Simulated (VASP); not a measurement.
PbTe (rock salt): the PBEsol highest Γ mode (no LO-TO splitting) against the volume, with the cell scaled uniformly; PBEsol's own equilibrium is at 33.406 Å³/atom. VASP (PAW), 400 eV cut-off, 11×11×11 Γ-centred mesh, Gaussian smearing of 0.010 eV, potentials Te Pb_d.   Fit ln ω as a straight line in ln V.

```csv
V (Å³/atom),ln(ω/cm⁻¹)
29.397,4.4597
30.4,4.3428
31.402,4.2041
32.404,4.0284
33.406,3.8014
34.408,3.4582
```

### Question
Fit the rows as the text says and predict the value at 35.41.

### Answer
The slope is -6.15, so 6.15 is only an average mode Grüneisen parameter over these volumes: the rows curve, and the local value grows as the cell expands and the mode softens. The line misses the rows by up to 0.1171 and gives 3.3988 at 35.41. The run gave 2.1481, -1.2507 from the line, so the straight line, already poor within the rows, fails badly beyond them, where the mode nears zero frequency.

Left out are failed runs and those whose mesh is unfit for this quantity.

The compound is PbTe in the rock salt structure.
